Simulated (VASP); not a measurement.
VASP input:

INCAR:
```
SYSTEM=MnAs
PREC=Accurate; ENCUT=520; LREAL=F
LASPH=T
EDIFF=1E-7; NELM=100; ALGO=Normal
LMAXMIX=4
ISMEAR=-5
GGA=PE; IVDW=12
MAGMOM=2.8 2.8 -0.1 -0.1
ISPIN=2
ISIF=2
LWAVE=F; LCHARG=T; LORBIT=11
NEDOS=601
LEFG=T
```

POSCAR:
```
MnAs
1
    1.8003547523    -3.1183054490     0.0000000000
    1.8003547523     3.1183054490    -0.0000000000
    0.0000000000     0.0000000000     5.4310245145
Mn As
2 2
Direct
  1.0000000000   0.0000000000   0.5000000000
  1.0000000000   0.0000000000   0.0000000000
  0.3333330000   0.6666670000   0.2500000000
  0.6666670000   0.3333330000   0.7500000000
```

File KPOINTS:
```
Regular mesh
0
gamma
  11 11 7
```

POTCAR, in this order: Mn_pv As (PBE.64 set). Program: vasp_std.

**Question.** Write an equivalent input for Quantum ESPRESSO's pw.x.

**Answer.** One equivalent input (not run):
```
&CONTROL
  calculation = 'scf'
  pseudo_dir = './pseudo'
  outdir = './out'
  tprnfor = .true.
  tstress = .true.
/
&SYSTEM
  ibrav = 0
  nat = 4
  ntyp = 2
  ecutwfc = 96
  occupations = 'tetrahedra'
  input_dft = 'pbe'
  vdw_corr = 'grimme-d3'
  dftd3_version = 4
  dftd3_threebody = .false.
  nspin = 2
  starting_magnetization(1) = 0.28
  starting_magnetization(2) = -0.01
/
&ELECTRONS
  conv_thr = 7.3e-09
  electron_maxstep = 100
/
ATOMIC_SPECIES
  Mn 54.938 Mn.upf
  As 74.922 As.upf
CELL_PARAMETERS angstrom
     1.8003548   -3.1183054    0.0000000
     1.8003548    3.1183054   -0.0000000
     0.0000000    0.0000000    5.4310245
ATOMIC_POSITIONS crystal
  Mn   1.0000000  0.0000000  0.5000000
  Mn   1.0000000  0.0000000  0.0000000
  As   0.3333330  0.6666670  0.2500000
  As   0.6666670  0.3333330  0.7500000
K_POINTS automatic
  11 11 7 0 0 0
```
Limits of the translation: the potentials are each code's own (VASP's PAW set, PseudoDojo norm-conserving files in pw.x), so ENCUT and ecutwfc are chosen apart and not converted; conv_thr bounds pw.x's estimated SCF error, while EDIFF bounds the energy change between steps; starting_magnetization is a fraction of the valence charge and MAGMOM a moment in μB, so they match only roughly; the field gradients of LEFG aren't asked of the other code.

The compound is MnAs in the NiAs type structure. It was relaxed first, which changed the volume by -11 %.
